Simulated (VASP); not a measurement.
Computed with PBEsol GGA, VASP's PBE PAW potentials (set 64) (plane waves; VASP).

The input files of a VASP run:

**KPOINTS**
```
Automatic mesh
0
Gamma
4 4 3
0 0 0
```

### POSCAR
```
SiO2
1
    4.8441940000     0.0000000000     0.0000000000
   -2.4220970000     4.1951960000     0.0000000000
    0.0000000000     0.0000000000     5.3530890000
Si O
3 6
Direct
  0.5310900000   0.5310900000   0.0000000000
  0.4689100000   0.0000000000   0.3333330000
  0.0000000000   0.4689100000   0.6666670000
  0.2692200000   0.4133900000   0.7848900000
  0.5866100000   0.8558300000   0.1182230000
  0.1441700000   0.7307800000   0.4515570000
  0.4133900000   0.2692200000   0.2151100000
  0.8558300000   0.5866100000   0.8817770000
  0.7307800000   0.1441700000   0.5484430000
```

### INCAR
```
! general
SYSTEM=SiO2
PREC  =Accurate
ENCUT =400
LREAL =.FALSE.
LASPH =.TRUE.

! electronic loop
EDIFF =1E-6
NELM  =100
ALGO  =Normal

! smearing
ISMEAR=0
SIGMA =0.01

! functional
GGA   =PS

! ions
ISIF  =2

! output
LWAVE =.FALSE.
LCHARG=.FALSE.
```

POTCAR, in this order: Si O (PBE.64 set). Program: vasp_std.

The resulting files:

### OSZICAR
```
       N       E                     dE             d eps       ncg     rms          rms(c)
DAV:   1     0.259756406386E+03    0.25976E+03   -0.22507E+04   522   0.125E+03
DAV:   2    -0.665651631375E+02   -0.32632E+03   -0.31989E+03   679   0.312E+02
DAV:   3    -0.825751468884E+02   -0.16010E+02   -0.15973E+02   612   0.796E+01
DAV:   4    -0.827631689831E+02   -0.18802E+00   -0.18784E+00   620   0.927E+00
DAV:   5    -0.827665716934E+02   -0.34027E-02   -0.34016E-02   607   0.121E+00    0.262E+01
DAV:   6    -0.740187294410E+02    0.87478E+01   -0.36351E+01   587   0.334E+01    0.126E+01
DAV:   7    -0.738998704046E+02    0.11886E+00   -0.10127E+00   642   0.528E+00    0.477E+00
DAV:   8    -0.738639340079E+02    0.35936E-01   -0.60260E-02   607   0.192E+00    0.145E+00
DAV:   9    -0.738678753068E+02   -0.39413E-02   -0.16990E-02   597   0.978E-01    0.329E-01
DAV:  10    -0.738694493247E+02   -0.15740E-02   -0.27332E-03   602   0.313E-01    0.774E-02
DAV:  11    -0.738694487866E+02    0.53806E-06   -0.72725E-04   607   0.163E-01    0.184E-02
DAV:  12    -0.738694591221E+02   -0.10335E-04   -0.36505E-05   602   0.385E-02    0.803E-03
DAV:  13    -0.738694640097E+02   -0.48876E-05   -0.55620E-06   554   0.139E-02    0.472E-03
DAV:  14    -0.738694643276E+02   -0.31788E-06   -0.53469E-07   396   0.458E-03
   1 F= -.73869464E+02 E0= -.73869464E+02  d E =-.112695E-55
```

OUTCAR:
```
------------------------ aborting loop because EDIFF is reached ----------------------------------------
  FORCE on cell =-STRESS in cart. coord.  units (eV):
  Direction    XX          YY          ZZ          XY          YZ          ZX
  --------------------------------------------------------------------------------------
  Total        5.1271310      5.1271333      5.0914045      0.0000000     -0.0000000     -0.0000000
  in kB       75.5103958     75.5104295     74.9842302      0.0000000     -0.0000000     -0.0000000
  external PRESSURE =      75.3350185 kB  Pullay stress =       0.0000000 kB
  volume of cell :      108.79
      direct lattice vectors                 reciprocal lattice vectors
     4.844194000  0.000000000  0.000000000     0.206432690  0.119183943  0.000000000
    -2.422097000  4.195196000  0.000000000     0.000000000  0.238367886  0.000000000
     0.000000000  0.000000000  5.353089000     0.000000000  0.000000000  0.186808028
 POSITION                                       TOTAL-FORCE (eV/Angst)
 -----------------------------------------------------------------------------------
      1.28635      2.22803      0.00000         0.007036      0.012186      0.000000
      2.27149      0.00000      1.78436        -0.014072     -0.000000      0.000000
     -1.13575      1.96717      3.56873         0.007036     -0.012186      0.000000
      0.30288      1.73425      4.20159         0.340975     -0.539412     -0.359363
      0.76875      3.59037      0.63286         0.296657      0.564999     -0.359363
     -1.07163      3.06577      2.41722        -0.637632     -0.025587     -0.359363
      1.35046      1.12943      1.15150        -0.637632      0.025587      0.359363
      2.72498      2.46094      4.72023         0.340975      0.539412      0.359363
      3.19085      0.60482      2.93586         0.296657     -0.564999      0.359363
 -----------------------------------------------------------------------------------
    total drift:                                0.002744     -0.001303      0.000000
  FREE ENERGIE OF THE ION-ELECTRON SYSTEM (eV)
  ---------------------------------------------------
  free  energy   TOTEN  =       -73.8694643276 eV

  energy  without entropy=      -73.8694643276  energy(sigma->0) =      -73.86946433
```
(Selected blocks of OUTCAR.)

**OUTCAR**
```
 val. band max:        1.2746804161   @ k =   0.2500   0.2500   0.0000

 cond. band min:       7.4291946459   @ k =   0.0000   0.0000   0.0000


 Fermi energy:         1.3849384216

 k-point     1 :       0.0000    0.0000    0.0000
  band No.  band energies     occupation
      1     -18.2849      2.00000
      2     -16.6618      2.00000
      3     -16.6617      2.00000
      4     -15.9614      2.00000
      5     -15.9250      2.00000
      6     -15.9250      2.00000
      7      -7.0373      2.00000
      8      -7.0372      2.00000
      9      -4.2623      2.00000
     10      -4.2000      2.00000
     11      -4.0427      2.00000
     12      -4.0426      2.00000
     13      -1.8229      2.00000
     14      -1.8229      2.00000
     15      -1.5357      2.00000
     16      -1.2587      2.00000
     17      -0.2543      2.00000
     18      -0.2543      2.00000
     19      -0.2269      2.00000
     20       0.2457      2.00000
     21       0.2457      2.00000
     22       0.5938      2.00000
     23       0.9660      2.00000
     24       0.9660      2.00000
     25       7.4292      0.00000
     26      10.6646      0.00000
     27      10.6646      0.00000
     28      11.1828      0.00000
     29      11.1828      0.00000

 k-point     2 :       0.2500    0.0000    0.0000
  band No.  band energies     occupation
      1     -18.0953      2.00000
      2     -16.8755      2.00000
      3     -16.6318      2.00000
      4     -16.0159      2.00000
      5     -15.9628      2.00000
      6     -15.9376      2.00000
      7      -7.1161      2.00000
      8      -6.6505      2.00000
      9      -4.3346      2.00000
     10      -4.2935      2.00000
     11      -4.1682      2.00000
     12      -3.7238      2.00000
     13      -2.0106      2.00000
     14      -1.6810      2.00000
     15      -1.4887      2.00000
     16      -0.9776      2.00000
     17      -0.8205      2.00000
     18      -0.3392      2.00000
     19      -0.2820      2.00000
...
```

At this cut-off the stress carries a Pulay error, which pulls relaxed volumes low.

The structure comes from a computed database's SiO2 entry; how it stands against other phases isn't given here. It is α-quartz, with the cell scaled down from the database's and not relaxed afterwards, so the large positive pressure and the forces reflect this compression and don't show how well PBEsol describes quartz. The run is one of a series of settings (GGA = PS against the base run), some of them coarse on purpose.
